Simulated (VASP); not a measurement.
Method: PBEsol GGA, VASP's PBE PAW potentials (set 64) (plane waves; VASP).

Input for VASP

File KPOINTS:
```
k-points along high-symmetry lines
10
Line-mode
Reciprocal
  0.000000   0.000000   0.000000 ! GAMMA
  0.500000  -0.000000   0.000000 ! M

  0.500000  -0.000000   0.000000 ! M
  0.333333   0.333333   0.000000 ! K

  0.333333   0.333333   0.000000 ! K
  0.000000   0.000000   0.000000 ! GAMMA

  0.000000   0.000000   0.000000 ! GAMMA
  0.000000   0.000000   0.500000 ! A

  0.000000   0.000000   0.500000 ! A
  0.500000  -0.000000   0.500000 ! L

  0.500000  -0.000000   0.500000 ! L
  0.333333   0.333333   0.500000 ! H

  0.333333   0.333333   0.500000 ! H
  0.000000   0.000000   0.500000 ! A

  0.500000  -0.000000   0.500000 ! L
  0.500000  -0.000000   0.000000 ! M

  0.333333   0.333333   0.500000 ! H
  0.333333   0.333333   0.000000 ! K
```

POSCAR:
```
PbI2
14.0641520
  0.1613593195  -0.2794825507   0.0000000000
  0.1613593195   0.2794825507   0.0000000000
  0.0000000000   0.0000000000   0.5000000036
Pb I
1 2
direct
  0.0000000000   0.0000000000   0.0000000000
  0.3333330000   0.6666670000   0.2655665747
  0.6666670000   0.3333330000   0.7344334253
```

**INCAR**
```
SYSTEM = PbI2
PREC = Accurate; ENCUT = 400; LREAL = .False.
LASPH = .True.; ICHARG = 11
EDIFF = 1E-7; NELM = 100; ALGO = Normal
LMAXMIX = 4
ISMEAR = 0; SIGMA = 0.05
GGA = PS
LWAVE = .False.; LCHARG = .False.; LORBIT = 11
```

POTCAR, in this order: Pb_d I (PBE.64 set). Program: vasp_std. Read from the step before: CHGCAR.

The resulting files:

### OSZICAR
```
       N       E                     dE             d eps       ncg     rms          rms(c)
DAV:   1     0.214225129953E+03    0.21423E+03   -0.10424E+04  3240   0.112E+03
DAV:   2     0.983554703448E+01   -0.20439E+03   -0.20006E+03  3882   0.306E+02
DAV:   3    -0.827717792754E+01   -0.18113E+02   -0.17732E+02  4156   0.993E+01
DAV:   4    -0.887614779591E+01   -0.59897E+00   -0.59813E+00  4280   0.228E+01
DAV:   5    -0.888803528414E+01   -0.11887E-01   -0.11884E-01  4046   0.259E+00
DAV:   6    -0.888841509942E+01   -0.37982E-03   -0.37980E-03  4472   0.457E-01
DAV:   7    -0.888841989783E+01   -0.47984E-05   -0.47983E-05  4054   0.491E-02
DAV:   8    -0.888841998194E+01   -0.84115E-07   -0.84078E-07  4332   0.748E-03
   1 F= -.88884200E+01 E0= -.88884200E+01  d E =-.251810E-12
```

File OUTCAR:
```
 val. band max:        2.5669310403   @ k =   0.0000   0.0000   0.5000

 cond. band min:       4.6949533196   @ k =   0.0000   0.0000   0.5000



 k-point     1 :       0.0000    0.0000    0.0000
  band No.  band energies     occupation
      1     -13.4895      2.00000
      2     -13.4895      2.00000
      3     -13.4731      2.00000
      4     -13.4653      2.00000
      5     -13.4653      2.00000
      6      -9.6996      2.00000
      7      -8.9599      2.00000
      8      -4.4088      2.00000
      9       1.3854      2.00000
     10       1.5546      2.00000
     11       1.5546      2.00000
     12       1.6499      2.00000
     13       1.6499      2.00000
     14       1.7987      2.00000
     15       4.9568      0.00000
     16       5.8753      0.00000
     17       5.8753      0.00000
     18       8.8016      0.00000

 k-point     2 :       0.0556    0.0000    0.0000
  band No.  band energies     occupation
      1     -13.4907      2.00000
      2     -13.4890      2.00000
      3     -13.4727      2.00000
      4     -13.4656      2.00000
      5     -13.4652      2.00000
      6      -9.6851      2.00000
      7      -8.9526      2.00000
      8      -4.4161      2.00000
      9       1.0625      2.00000
     10       1.4487      2.00000
     11       1.4883      2.00000
     12       1.7232      2.00000
     13       1.8234      2.00000
     14       1.9075      2.00000
     15       5.0438      0.00000
     16       5.7878      0.00000
     17       5.8981      0.00000
     18       8.9648      0.00000

 k-point     3 :       0.1111    0.0000    0.0000
  band No.  band energies     occupation
      1     -13.4942      2.00000
      2     -13.4878      2.00000
      3     -13.4717      2.00000
      4     -13.4664      2.00000
      5     -13.4647      2.00000
      6      -9.6423      2.00000
      7      -8.9321      2.00000
      8      -4.4392      2.00000
      9       0.6730      2.00000
     10       1.2340      2.00000
...
```

The density is held fixed in this step, so its total energy and stress have no physical meaning. Without a dispersion term in the relaxation, distances and binding between the weakly bound layers, chains or molecules are unreliable, and so is what depends on them. Unless said otherwise, spin-orbit coupling is left out, though it shifts the bands of the heavy elements here.

The compound is PbI2 in the 1T layered structure. It was relaxed first.
